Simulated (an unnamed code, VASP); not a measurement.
# Cross-check of CuF between VASP and the unnamed code, part 2 of 2

Wanted: the spread between two codes on one cell, functional and k mesh. The cell is generated by rule, not measured, and may not be a known phase. The cell is taken from a series of runs on this material, whose earlier steps may have relaxed or scaled it; both programs get it as it stands.

VASP 6.6.1 and the unnamed code.

So far: Set-up; VASP: zone-centre phonons, PBEsol.

## 2. VASP: zone-centre phonons, PBEsol (continued)

Level of this step: PBEsol, no spin polarisation; plane waves and PAW (Cu, F); invented cell (VASP).

Numbers of over 12 decimals in the logs are rounded to 6 here.

From OUTCAR (step 2):

```text
ion  position               nearest neighbor table
   1  0.282  0.282  0.947-   3 1.87   4 2.10   4 2.10
   2  0.020  0.020  0.438-   3 1.84   4 1.86
   3  0.027  0.027  0.694-   2 1.84   1 1.87
   4  0.962  0.962  0.171-   2 1.86   1 2.10   1 2.10

  LATTYP: Found a base centered monoclinic cell.
 ALAT       =     4.8858598344
 B/A-ratio  =     0.5605557090
 C/A-ratio  =     1.4780024579
 COS(beta)  =    -0.3071584744

 Subroutine GETGRP returns: Found  2 space group operations
 (whereof  2 operations were pure point group operations)

The static configuration has the point symmetry C_1h.

 Found    324 irreducible k-points:

   k-points           NKPTS =    324   k-points in BZ     NKDIM =    324   number of bands    NBANDS=     24

   dimension x,y,z NGX =    24 NGY =   24 NGZ =   60
   dimension x,y,z NGXF=    48 NGYF=   48 NGZF=  120

   ENCUT  =  600.0 eV  44.10 Ry    6.64 a.u.   5.59  5.59 14.42*2*pi/ulx,y,z

   NELECT =      36.0000    total number of electrons

 k-points in reciprocal lattice and weights: Automatic mesh
   0.00000000  0.00000000  0.00000000       0.001
   0.07142857  0.00000000  0.00000000       0.003
   0.14285714  0.00000000 -0.00000000       0.003
   0.21428571 -0.00000000  0.00000000       0.003
   0.28571429 -0.00000000 -0.00000000       0.003
   0.35714286  0.00000000 -0.00000000       0.003
   0.42857143 -0.00000000  0.00000000       0.003
   0.50000000 -0.00000000 -0.00000000       0.002
   0.07142857  0.07142857  0.00000000       0.002
[...]
-0.42857143  0.42857143  0.50000000       0.002
   0.50000000  0.50000000  0.50000000       0.001

 average (electrostatic) potential at core
       1 -66.0368       2 -66.5439       3 -76.0350       4 -76.4350

  Total       -0.0128269     -0.0171834      0.4119909      0.0000000      0.0000000     -0.0194683
  in kB       -0.4469540     -0.5987573     14.3558912      0.0000000      0.0000000     -0.6783760
  external PRESSURE =       4.4367267 kB  Pullay stress =       0.0000000 kB

  energy-cutoff  :      600.00
  volume of cell :       45.98
      direct lattice vectors                 reciprocal lattice vectors
     2.442928869 -1.369398312  0.002262844     0.204610987 -0.365123862  0.066249838
     2.442928869  1.369398312  0.002262844     0.204610987  0.365123862  0.066249838
    -2.224452106  0.000000000  6.870165356    -0.000134786  0.000000000  0.145513262

 POSITION                                       TOTAL-FORCE (eV/Angst)
 -----------------------------------------------------------------------------------
     -0.72786      0.00000      6.50750         0.024323      0.000000      0.054945
     -0.87554      0.00000      3.00897         0.017108      0.000000     -0.008498
     -1.41043      0.00000      4.76472        -0.064710      0.000000      0.023499
      4.31723      0.00000      1.18253         0.023279      0.000000     -0.069946
 -----------------------------------------------------------------------------------
    total drift:                               -0.000102      0.000000      0.000342

 Eigenvectors and eigenvalues of the dynamical matrix
 ----------------------------------------------------

   1 f  =   17.413071 THz   109.409553 2PiTHz  580.837533 cm-1    72.014643 meV
             X         Y         Z           dx          dy          dz
     -0.727858  0.000000  6.507502    -0.071064    0.000000   -0.199621
     -0.875541  0.000000  3.008968     0.087244   -0.000000   -0.367041
     -1.410427  0.000000  4.764720    -0.016581   -0.000000    0.889043
      4.317229  0.000000  1.182525    -0.012848    0.000000    0.148098

   2 f  =   14.779501 THz    92.862343 2PiTHz  492.991086 cm-1    61.123077 meV
             X         Y         Z           dx          dy          dz
     -0.727858  0.000000  6.507502    -0.021898    0.000000   -0.010703
     -0.875541  0.000000  3.008968    -0.057020   -0.000000    0.336474
     -1.410427  0.000000  4.764720     0.065391   -0.000000    0.290588
      4.317229  0.000000  1.182525     0.079568    0.000000   -0.887632

   3 f  =    9.937155 THz    62.436989 2PiTHz  331.467827 cm-1    41.096754 meV
             X         Y         Z           dx          dy          dz
     -0.727858  0.000000  6.507502    -0.151854    0.000000   -0.679639
     -0.875541  0.000000  3.008968    -0.111831   -0.000000    0.521376
     -1.410427  0.000000  4.764720     0.390555   -0.000000    0.026383
      4.317229  0.000000  1.182525     0.092586    0.000000    0.262471

   4 f  =    4.510842 THz    28.342459 2PiTHz  150.465507 cm-1    18.655337 meV
             X         Y         Z           dx          dy          dz
     -0.727858  0.000000  6.507502     0.197327   -0.000000   -0.330199
     -0.875541  0.000000  3.008968     0.324574    0.000000    0.305143
     -1.410427  0.000000  4.764720    -0.789572   -0.000000    0.014373
      4.317229  0.000000  1.182525    -0.171195   -0.000000    0.025126

   5 f  =    3.396909 THz    21.343409 2PiTHz  113.308690 cm-1    14.048481 meV
             X         Y         Z           dx          dy          dz
     -0.727858  0.000000  6.507502    -0.052581    0.000000   -0.007711
     -0.875541  0.000000  3.008968    -0.256865   -0.000000   -0.032238
     -1.410427  0.000000  4.764720    -0.322473   -0.000000    0.002395
      4.317229  0.000000  1.182525     0.906681    0.000000    0.063973

   6 f  =    3.312727 THz    20.814475 2PiTHz  110.500662 cm-1    13.700330 meV
             X         Y         Z           dx          dy          dz
     -0.727858  0.000000  6.507502     0.000000    0.212785   -0.000000
     -0.875541  0.000000  3.008968     0.000000   -0.628255   -0.000000
     -1.410427  0.000000  4.764720     0.000000    0.022085   -0.000000
      4.317229  0.000000  1.182525    -0.000000    0.748018   -0.000000

   7 f  =    1.602143 THz    10.066563 2PiTHz   53.441747 cm-1     6.625929 meV
             X         Y         Z           dx          dy          dz
     -0.727858  0.000000  6.507502     0.000000   -0.070763   -0.000000
     -0.875541  0.000000  3.008968    -0.000000    0.365923   -0.000000
     -1.410427  0.000000  4.764720    -0.000000   -0.858266    0.000000
      4.317229  0.000000  1.182525    -0.000000    0.352805   -0.000000

   8 f  =    1.548887 THz     9.731943 2PiTHz   51.665304 cm-1     6.405678 meV
             X         Y         Z           dx          dy          dz
     -0.727858  0.000000  6.507502     0.734310    0.000000   -0.072527
     -0.875541  0.000000  3.008968    -0.649216   -0.000000   -0.003707
     -1.410427  0.000000  4.764720    -0.018576    0.000000    0.095496
      4.317229  0.000000  1.182525    -0.151724   -0.000000    0.039352

   9 f/i=    0.014474 THz     0.090945 2PiTHz    0.482810 cm-1     0.059861 meV
             X         Y         Z           dx          dy          dz
     -0.727858  0.000000  6.507502     0.111265   -0.000000    0.609708
     -0.875541  0.000000  3.008968     0.107972   -0.000000    0.611774
     -1.410427  0.000000  4.764720     0.057352   -0.000000    0.334093
      4.317229  0.000000  1.182525     0.059939   -0.000000    0.333844

  10 f/i=    0.016456 THz     0.103393 2PiTHz    0.548899 cm-1     0.068055 meV
             X         Y         Z           dx          dy          dz
     -0.727858  0.000000  6.507502     0.000000    0.617208    0.000000
     -0.875541  0.000000  3.008968     0.000000    0.619705    0.000000
     -1.410427  0.000000  4.764720     0.000000    0.350848    0.000000
      4.317229  0.000000  1.182525     0.000000    0.334553    0.000000

  11 f/i=    0.025036 THz     0.157309 2PiTHz    0.835126 cm-1     0.103542 meV
             X         Y         Z           dx          dy          dz
     -0.727858  0.000000  6.507502     0.614912    0.000000   -0.109701
     -0.875541  0.000000  3.008968     0.610052    0.000000   -0.108629
     -1.410427  0.000000  4.764720     0.334467    0.000000   -0.059289
      4.317229  0.000000  1.182525     0.327019    0.000000   -0.059669

  12 f/i=    3.268191 THz    20.534647 2PiTHz  109.015103 cm-1    13.516144 meV
             X         Y         Z           dx          dy          dz
     -0.727858  0.000000  6.507502     0.000000    0.754168   -0.000000
     -0.875541  0.000000  3.008968    -0.000000   -0.295571   -0.000000
     -1.410427  0.000000  4.764720     0.000000   -0.373894   -0.000000
      4.317229  0.000000  1.182525     0.000000   -0.451743   -0.000000

 ELASTIC MODULI CONTR FROM IONIC RELAXATION (kBar)
 Direction    XX          YY          ZZ          XY          YZ          ZX
 --------------------------------------------------------------------------------
 XX         -55.2446    -34.3644   -344.4015     -0.0000     -0.0000    -23.6183
 YY         -34.3644   -129.3892   -234.0328     -0.0000     -0.0000    -27.2926
 ZZ        -344.4015   -234.0328  -3142.4758     -0.0000     -0.0000    106.2125
 XY          -0.0000     -0.0000     -0.0000     -2.1389     -9.1449     -0.0000
 YZ          -0.0000     -0.0000     -0.0000     -9.1449    -79.5960      0.0000
 ZX         -23.6183    -27.2926    106.2125     -0.0000      0.0000   -251.1305
 --------------------------------------------------------------------------------
```

This run has no spin polarisation, although Cu can carry a moment. The gap is read on the k-mesh alone, so it is an upper bound where the band edges lie off the mesh. Energies printed during the response cycles are not total energies of the cell. The gap is under twice the smearing width, so the edge states are partly filled and the run can't tell a small gap from a semimetal. The PAW data sets were made with PBE, which is usual practice but a small mismatch for other functionals. Methfessel-Paxton smearing is not meant for a cell with a gap.

## 3. The unnamed code: zone-centre phonons, PBEsol

The unnamed code runs on its default PAW (the set named soft_2) files.

The same cell, functional, mesh and smearing now go to the unnamed code, which takes its cutoff from its data sets.

File input.yaml:

```yaml
crystal:
  lattice:
    - [2.4429288692, -1.3693983118, 0.0022628437]
    - [2.4429288692, 1.3693983118, 0.0022628437]
    - [-2.2244521057, 0.0, 6.8701653562]
  atoms:
    - { symbol: Cu, position: [0.282193102, 0.282193102, 0.9470259306] }
    - { symbol: Cu, position: [0.0201982889, 0.0201982889, 0.4379627961] }
    - { symbol: F, position: [0.0270731413, 0.0270731413, 0.6935200482] }
    - { symbol: F, position: [0.9616946682, 0.9616946682, 0.1714912251] }
kpoints:
  mp_grid: { grid: [14, 14, 6] }
hamiltonian:
  xc: pbesol
scf:
  occupations: { method: methfessel_paxton, width: 0.15 }
output:
  eigenvalues: true
phonons:
  method: dfpt
```

Command:

```console
$ dft run input.yaml --threads 4 --pin off --max-ram 7168MiB --backend cpu --events-out ev --progress --plain --runs-dir out
```

Log:

```text
zone centre: on kpoints.mp_grid the ground state, and the responses unless they are solved on pairs of k-points, stand on 324 of the mesh's 1176 k-points, reduced under 2 symmetry operations, with k and −k counted as one. Each operation leaves every solved displacement unchanged or reverses it
Engine: dft, aarch64-unknown-linux-gnu
Pseudopotentials: kind: paw
Pseudopotential: Cu, paw, valence charge 19, recommended cutoff 420 eV (normal), Cu.paw
Pseudopotential: F, paw, valence charge 7, recommended cutoff 420 eV (normal), F.paw
Functional definition: PBEsol
  exchange = pbesol_x
  correlation = pbesol_c
Crystal: 4 atoms, lattice volume = 45.980 Å³
Basis set: ecut = 420 eV, 901 PW (Γ), exchange–correlation on 40×40×100 points (8 copies of the dense FFT grid, shifted against one another)
Bands: 32, of which v1, the nominal top of the filled ones, is band 26 counted from 1 (25 counted from 0)
Symmetry: 2 space group operations
k-points: 324 of 1176 (time reversal used)
Non-local potential: Cu, projectors of the file, l = 0: 3, l = 1: 2, l = 2: 3, l = 3: 1
Non-local potential: F, projectors of the file, l = 0: 2, l = 1: 2, l = 2: 1
PAW form: soft (Blöchl's): semilocal exchange-correlation on the pseudo side does not see the compensation charge
PAW frozen core: Cu, regenerated for the run's functional, and the local potential with it (the file was generated under x = pbe(κ = 0.804, μ = 0.219515), c = pbe(β = 0.066725))
PAW frozen core: F, regenerated for the run's functional, and the local potential with it (the file was generated under x = pbe(κ = 0.804, μ = 0.219515), c = pbe(β = 0.066725))
PAW one-centre angular grid: Cu, 590 points (default); XC on 64 Gauss nodes
PAW one-centre angular grid: F, 110 points (default); XC on 64 Gauss nodes
Initial density: superposition of atomic densities (neutral atoms: chi_scale 0, normalization atom), corrected by the library's trained network
Initial wavefunctions: pseudopotential atomic-orbital guess
Functional: x = pbesol(κ = 0.804, μ = 0.123457), c = pbesol(β = 0.046)
SCF iter   1: F=—  HF=-14776.399191 eV  |F-HF|=—  |Δ(HF+E_count)|=         —  Δρ=2.14e-2  dr2=1.32e-1  ethr=1.77e-3  ⟨swp⟩=5.2  Hψ=37589  notcnv=0
preconditioner: auto → LDOS  [insulator: Δε(μ)=0.211 eV  Ē_g=13.124 eV  σ=0.150 eV  W_gap=0.86  n_scr=20 (ndim 8)  ℏωp=32.9 eV  f_vac=0.030  D(μ)=0.52/eV (n_scr^D=2)  ε∞_Penn≈7.3  β→1.0]
SCF iter   2: F=—  HF=-14776.529613 eV  |F-HF|=—  |Δ(HF+E_count)|=   1.30e-1  S|Δr|=    0.00e0  Δρ=4.77e-2  dr2=5.84e-1  ethr=2.54e-4  ⟨swp⟩=2.1  Hψ=22543  notcnv=0  defer=544  recentre
SCF iter   3: F=—  HF=-14776.364021 eV  |F-HF|=—  |Δ(HF+E_count)|=   1.66e-1  S|Δr|=    0.00e0  Δρ=7.33e-3  dr2=1.31e-2  ethr=2.54e-4  ⟨swp⟩=2.0  Hψ=19612  notcnv=0  defer=544
SCF iter   4: F=—  HF=-14776.360682 eV  |F-HF|=—  |Δ(HF+E_count)|=   3.34e-3  S|Δr|=    0.00e0  Δρ=8.20e-4  dr2=1.46e-4  ethr=2.52e-5  ⟨swp⟩=2.0  Hψ=15389  notcnv=0  defer=443
SCF iter   5: F=—  HF=-14776.360679 eV  |F-HF|=—  |Δ(HF+E_count)|=   2.59e-6  S|Δr|=    0.00e0  Δρ=4.73e-4  dr2=5.70e-5  ethr=2.80e-7  ⟨swp⟩=2.0  Hψ=17870  notcnv=0  defer=432
SCF iter   6: F=—  HF=-14776.360665 eV  |F-HF|=—  |Δ(HF+E_count)|=   1.42e-5  S|Δr|=    0.00e0  Δρ=1.35e-4  dr2=4.16e-6  ethr=1.10e-7  ⟨swp⟩=2.4  Hψ=15982  notcnv=0  defer=432
SCF iter   7: F=—  HF=-14776.360666 eV  |F-HF|=—  |Δ(HF+E_count)|=   1.04e-6  S|Δr|=    0.00e0  Δρ=4.27e-5  dr2=5.21e-7  ethr=8.00e-9  ⟨swp⟩=2.0  Hψ=12448  notcnv=0  defer=432
SCF iter   8: F=—  HF=-14776.360666 eV  |F-HF|=—  |Δ(HF+E_count)|=   2.96e-8  S|Δr|=    0.00e0  Δρ=1.64e-5  dr2=9.80e-8  ethr=1.00e-9  ⟨swp⟩=1.7  Hψ=13104  notcnv=0  defer=432
SCF iter   9: F=—  HF=-14776.360666 eV  |F-HF|=—  |Δ(HF+E_count)|=   1.00e-8  S|Δr|=    0.00e0  Δρ=1.00e-5  dr2=3.54e-8  ethr=1.88e-10  ⟨swp⟩=1.0  Hψ=9826  notcnv=0  defer=432
SCF iter  10: F=—  HF=-14776.360666 eV  |F-HF|=—  |Δ(HF+E_count)|=   5.87e-9  S|Δr|=    0.00e0  Δρ=1.72e-6  dr2=7.96e-10  ethr=6.80e-11  ⟨swp⟩=2.2  Hψ=12626  notcnv=0  defer=432
SCF iter  11: F=—  HF=-14776.360666 eV  |F-HF|=—  |Δ(HF+E_count)|=  3.46e-11  S|Δr|=    0.00e0  Δρ=4.17e-7  dr2=3.73e-11  ethr=1.53e-12  ⟨swp⟩=2.1  Hψ=13490  notcnv=0  defer=432
SCF iter  12: F=—  HF=-14776.360666 eV  |F-HF|=—  |Δ(HF+E_count)|=  5.46e-12  S|Δr|=    0.00e0  Δρ=3.50e-7  dr2=3.08e-11  ethr=1.00e-12  ⟨swp⟩=9.1  Hψ=52722  notcnv=0
SCF iter  13: F=-14776.360666 eV  HF=-14776.360666 eV  |F-HF|=0.00e0  |Δ(HF+E_count)|=    0.00e0  S|Δr|=    0.00e0  Δρ=8.97e-8  dr2=1.94e-12  ethr=1.00e-12  ⟨swp⟩=4.0  Hψ=44203  notcnv=0
SCF 1 converged in 13 iterations: F = -14776.360666 eV  dr2 = 1.94e-12
  greatest PAW one-centre occupation: 1.000 electrons in one spin orbital (limit 2), on the Cu atom at site 0 (counted from 0), in its partial waves of l = 0
DFPT response loops at Γ: preconditioner auto → Kerker (q_TF=auto, 2.785 Å⁻¹) (partly filled bands, converged f_vac=0.027); β = 1.00, the filter's whole step (`scf.mixing.beta` (0.50) is not read by the response loops under this deck's `scf.mixing.preconditioner`; to damp them name `kerker` or `kerker_dos`, under which they read `scf.mixing.beta`, and type it under 1.00, their step now; both keys bind the ground state too); Broyden in place of MSR1
SCF converged after 13 iterations
Stability not checked: this state was not tested for a lower state beside it, because cold or Methfessel-Paxton smearing, or corrected tetrahedra, fill the levels in a way that the test cannot read (fill_not_monotonic; see scf.lower_state_search)
Free energy (F): -14776.360666 eV
Harris-Foulkes:  -14776.360666 eV  (|F-HF|=0.00e0)
Internal energy: -14776.364242 eV  (E = F + TS)
E sigma→0 (E₀):  -14776.361560 eV
Entropy (-TS):   0.003576 eV (0.894 meV/atom)
Fermi energy:    9.506322 eV
Step filling:    the computed levels leave a gap of 0.2026 eV = 1.4 smearing widths at the electron count; against every level under it full and every level over it empty, smearing changes F+E_penalty+E_count by +1.848 meV and its σ→0 estimate by +0.954 meV
--- Per-component energies (eV) ---
  E_band       = -968.375271
  E_kinetic    = 1008.891533
  E_local      = -10573.169417  (includes V_loc(G=0)·N_el)
  E_nonlocal   = 953.722917
  E_hartree    = 4565.073581
  E_xc         = -329.512333
  E_vxc        = -425.998996  (∫ρ·V_xc dr)
  E_paw        = -3657.234711  (= ΣΔE_a)
  E_vpaw       = -1061.972703  (= ΣTr[D̂ρ^β])
  E_aug_tail   = 0.004358  (compensation charges beyond the density's cutoff)
  E_ewald      = -6744.637460
  E_core_change = 0.497290  (= ΣΔE_core)
  E_smearing   = 0.003576  (= −TS)
  E_closure    = -0.000000  (closes the sum)
  Σ components = -14776.360666   (vs F -14776.360666, Δ=0.00e0)
--- Band table (eV; the first three rows and the last of 324) ---
  k-point 0: bands = [... 22 lower, 8.2544, 8.3458, 8.4648, 8.9759, 9.6418, 13.0165, 15.0945, 20.9574, ... 2 higher]
  k-point 1: bands = [... 22 lower, 8.2616, 8.3050, 8.4696, 9.0164, 9.7827, 12.5794, 15.5761, 20.1491, ... 2 higher]
  k-point 2: bands = [... 22 lower, 8.2448, 8.2664, 8.4723, 9.0844, 10.2041, 11.7706, 16.5395, 18.9072, ... 2 higher]
  k-point 323: bands = [... 22 lower, 8.7999, 8.9278, 8.9628, 9.3269, 12.4481, 13.3088, 15.1862, 16.6041, ... 2 higher]
--- Phonons (Γ-DFPT): 12 representative perturbations + reference, on 324 of 1176 k-points (Σ response iterations 42) ---
  k mesh reduced under 2 symmetry operations, with k and −k counted as one. Each operation leaves every solved displacement unchanged or reverses it
  ASR residual: 3.826e-5 → 0.000e0 eV/Å²; symmetrization residual: 2.005e-6 eV/Å²
  ASR residual per site (eV/Å²): 1.85e-5 3.60e-5 3.45e-5 3.83e-5
  Γ frequencies (cm⁻¹): -113.93 0.00 0.00 0.00 56.53 64.36 112.50 115.35 155.25 324.90 479.80 563.41
  non-analytic LO–TO correction: not included (Born effective charges unavailable; polar crystals: no LO–TO splitting at Γ)
```

Elapsed: 2.8 min, on 4 threads of Arm Neoverse V2, shared host.

## 4. Differences

Known differences besides the PAW data sets themselves: the data sets differ in valence electrons: 52 a cell in the unnamed code, 36 in VASP; the data sets hold 52 valence electrons in the unnamed code (default PAW (the set named soft_2) files) and 36 in VASP; the cutoff is 420 eV in the unnamed code and 600 eV in VASP; the unnamed code makes its cores anew for this functional, VASP keeps those of its PBE data sets. Total energies have different zeros and are not compared.

Both answers:

| quantity | unnamed code | VASP | difference |
| --- | --- | --- | --- |
| mode 1 (cm⁻¹) | -113.9 | -109.0 | +4.51 % |
| mode 5 (cm⁻¹) | 56.5 | 51.7 | +9.42 % |
| mode 6 (cm⁻¹) | 64.4 | 53.4 | +20.43 % |
| mode 7 (cm⁻¹) | 112.5 | 110.5 | +1.81 % |
| mode 8 (cm⁻¹) | 115.3 | 113.3 | +1.80 % |
| mode 9 (cm⁻¹) | 155.2 | 150.5 | +3.18 % |
| mode 10 (cm⁻¹) | 324.9 | 331.5 | -1.98 % |
| mode 11 (cm⁻¹) | 479.8 | 493.0 | -2.68 % |
| mode 12 (cm⁻¹) | 563.4 | 580.8 | -3.00 % |

## 5. Results

| Item | Value |
| --- | --- |
| difference in mode 6 (zone-centre phonons, PBEsol) | 20 % |

The difference in mode 6 is 20 % (zone-centre phonons, PBEsol), beyond the 3 % picked in this series as the mark of a large difference. No further run was made for the zone-centre phonons, PBEsol pair; the unlike valence counts (52 against 36 electrons) are a candidate cause, untested here. Differences of this kind measure data sets and numerical settings, not the functional's error against experiment.

[Lines on the potential files, build, host, timing and source positions are cut from VASP's logs without a mark.]

[Logs are printed without paths, hosts, clocks, repeated set-up lines and the standing remarks that a program may print on its own settings, such as how far it seeks lower states.]

[Hosts, paths, dates, database ids (printed as entryN), source tags and the programs' standing remarks are cut or masked in the printed files.]
